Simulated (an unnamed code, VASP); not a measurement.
# MgW: VASP beside the unnamed code

INCAR

```
  ALGO = Normal
  EDIFF = 1E-7
  EDIFFG = -0.01
  ENCUT = 600
  GGA = PE
  IBRION = 2
  ISIF = 3
  ISMEAR = 0
  LASPH = True
  LCHARG = False
  LREAL = False
  LWAVE = False
  NELM = 100
  NSW = 100
  PREC = Accurate
  SIGMA = 0.1
```

Contents of KPOINTS:

```
k-points
0
Gamma
  18 18 6
```

POSCAR

```
MgW
1.0
    2.8509621132      0.0000000000      0.0000000000
   -1.4254810566      2.4690056153      0.0000000000
    0.0000000000      0.0000000000      9.8393546895
Mg W
2 2
Direct
    0.0000000000      0.0000000000      0.0000000000
    0.0000000000      0.0000000000      0.5000000000
    0.3333333333      0.6666666667      0.2500000000
    0.6666666667      0.3333333333      0.7500000000
```

Input for the unnamed code:

```yaml
crystal:
  lattice:
    - [2.8509621132, 0.0, 0.0]
    - [-1.4254810566, 2.4690056153, 0.0]
    - [0.0, 0.0, 9.8393546895]
  atoms:
    - { symbol: Mg, position: [0.0, 0.0, 0.0] }
    - { symbol: Mg, position: [0.0, 0.0, 0.5] }
    - { symbol: W, position: [0.3333333333, 0.6666666667, 0.25] }
    - { symbol: W, position: [0.6666666667, 0.3333333333, 0.75] }
basis:
  ecutwfc: 420
kpoints:
  mp_grid: { grid: [18, 18, 6] }
hamiltonian:
  xc: pbe
scf:
  occupations: { method: gaussian, width: 0.1 }
output:
  forces: true
  stress: true
  eigenvalues: true
relax:
  adjacent_minimum: "off"
  f_tol: 0.01
  max_steps: 80
  cell: { stress_tol: 0.05 }
```

Alike in both runs: task relaxation of cell and atoms; functional PBE; k mesh 18 × 18 × 6; occupations gaussian, width 0.1 eV; no spin polarisation.

|  | VASP | unnamed code |
| --- | --- | --- |
| version | VASP 6.6.1 | unnamed code |
| potentials or method | VASP PAW PBE potentials, release 64 (Mg, W_sv) | scalar-relativistic, plane waves, PAW |
| plane-wave cutoff (eV) | 600 | 420 |
| valence electrons in the cell | 32 | 48 |

```tsv
	VASP	unnamed code	unnamed code less VASP
gap on the k mesh at the Fermi level, each at its own relaxed structure (eV)	none	none	-
relaxed volume (Å³/atom)	17.31	17.30	-0.004
relaxed cell length with the largest relative difference (Å)	9.831	9.837	+0.0067
```

A gap of «none» marks a metal or a gap that the smearing closes. The two sets of potentials don't hold the same shells in valence.

The runs have no spin-orbit coupling, so splittings on W are missing.

Run times:

|  | VASP | unnamed code |
| --- | --- | --- |
| wall time | not given | 50 s |
| run on | 1 core | 1 thread |
| processor | AMD EPYC 7571 | Arm Neoverse V2 |
| launch command | `mpirun -np 1 vasp_std > vasp.out` | `dft run input.yaml --threads 1 --pin off --max-ram 2048MiB --backend cpu --events-out ev --progress --plain --runs-dir out` |

Each run was timed once on a host shared with other jobs, which can slow it. The unnamed code's time covers its whole relaxation, of 4 steps. The unnamed code was a development build. These times show the scale of the cost.
